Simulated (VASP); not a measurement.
All values below come from PBEsol GGA, VASP's PBE PAW potentials (set 64) (plane waves; VASP).

VASP ran on this input.

**POSCAR**
```
Al
1
    4.5774128770     0.0000000000     0.0000000000
    0.0000000000     2.8243997051     0.0000000000
    0.0000000000     0.0000000000    23.5060711985
Al
4
Direct
  0.5000999703   1.0000000000   0.5569003746
  0.9999000297   0.5000000000   0.5569003746
  0.4999000297   0.0000000000   0.4430996254
  0.0000999703   0.5000000000   0.4430996254
```

File KPOINTS:
```
k-points along high-symmetry lines
22
Line-mode
Reciprocal
  0.000000   0.000000   0.000000 ! GAMMA
  0.000000  -0.500000   0.000000 ! X

  0.000000   0.000000   0.000000 ! GAMMA
 -0.500000   0.000000   0.000000 ! Z

 -0.500000   0.000000   0.000000 ! Z
 -0.500000  -0.500000   0.000000 ! U

  0.000000  -0.500000   0.000000 ! X
 -0.500000  -0.500000   0.000000 ! U
```

**INCAR**
```
# general
SYSTEM  =  Al
PREC    =  Accurate
ENCUT   =  400
LREAL   =  F   # projection in real space or not
LASPH   =  T   # aspherical one-centre terms
ICHARG  =  11   # fixed density

# electronic loop
EDIFF   =  1E-7   # SCF stop (eV)
NELM    =  100   # most electronic steps
ALGO    =  Normal   # blocked Davidson

# smearing
ISMEAR  =  0
SIGMA   =  0.05

# functional
GGA     =  PS   # PBEsol

# output
LWAVE   =  F
LCHARG  =  F
LORBIT  =  11   # lm-projected
```

POTCAR, in this order: Al (PBE.64 set). Program: vasp_std. Read from the step before: CHGCAR.

The run wrote:

### OSZICAR
```
       N       E                     dE             d eps       ncg     rms          rms(c)
DAV:   1     0.342980537133E+02    0.34298E+02   -0.29655E+03  1760   0.627E+02
DAV:   2    -0.129775227276E+02   -0.47276E+02   -0.41514E+02  2812   0.955E+01
DAV:   3    -0.147272759994E+02   -0.17498E+01   -0.16966E+01  2142   0.224E+01
DAV:   4    -0.147737145729E+02   -0.46439E-01   -0.46341E-01  2432   0.480E+00
DAV:   5    -0.147755995164E+02   -0.18849E-02   -0.18847E-02  2454   0.940E-01
DAV:   6    -0.147757579324E+02   -0.15842E-03   -0.15842E-03  2800   0.220E-01
DAV:   7    -0.147757649547E+02   -0.70223E-05   -0.70223E-05  2708   0.347E-02
DAV:   8    -0.147757652288E+02   -0.27409E-06   -0.27396E-06  2640   0.615E-03
DAV:   9    -0.147757652403E+02   -0.11488E-07   -0.11606E-07  1648   0.128E-03
   1 F= -.14775765E+02 E0= -.14774468E+02  d E =-.259428E-02
```

### OUTCAR
```
 val. band max:       -1.5174384992   @ k =   0.0000  -0.4286   0.0000

 cond. band min:      -1.4677160967   @ k =  -0.5000  -0.3095   0.0000



 k-point     1 :       0.0000    0.0000    0.0000
  band No.  band energies     occupation
      1     -11.1613      2.00000
      2      -9.0213      2.00000
      3      -4.6516      2.00000
      4      -4.5391      2.00000
      5      -3.9514      2.00000
      6      -2.9231      2.00000
      7      -1.4343      0.23073
      8      -0.6380      0.00000
      9       1.6816      0.00000
     10       1.9457      0.00000

 k-point     2 :       0.0000   -0.0238    0.0000
  band No.  band energies     occupation
      1     -11.1509      2.00000
      2      -9.0109      2.00000
      3      -4.6420      2.00000
      4      -4.5292      2.00000
      5      -3.9413      2.00000
      6      -2.9136      2.00000
      7      -1.4251      0.14439
      8      -0.6280      0.00000
      9       1.6864      0.00000
     10       1.9559      0.00000

 k-point     3 :       0.0000   -0.0476    0.0000
  band No.  band energies     occupation
      1     -11.1194      2.00000
      2      -8.9795      2.00000
      3      -4.6130      2.00000
      4      -4.4995      2.00000
      5      -3.9109      2.00000
      6      -2.8853      2.00000
      7      -1.3975      0.02512
      8      -0.5979      0.00000
      9       1.6990      0.00000
     10       1.9866      0.00000

 k-point     4 :       0.0000   -0.0714    0.0000
  band No.  band energies     occupation
      1     -11.0671      2.00000
      2      -8.9273      2.00000
      3      -4.5648      2.00000
      4      -4.4500      2.00000
      5      -3.8604      2.00000
      6      -2.8379      2.00000
      7      -1.3519      0.00041
      8      -0.5478      0.00000
      9       1.7134      0.00000
     10       2.0375      0.00000

 k-point     5 :       0.0000   -0.0952    0.0000
  band No.  band energies     occupation
...
```

The density is held fixed in this step, so its total energy and stress have no physical meaning. The cell holds a wide vacuum, so values per volume refer to the whole cell.

The cell is a hypothetical aluminium sheet with vacuum, built from a generated structure. It is a metal: the "val. band max" and "cond. band min" in the output are only levels on either side of the Fermi level at the sampled k-points, and their difference is no band gap.
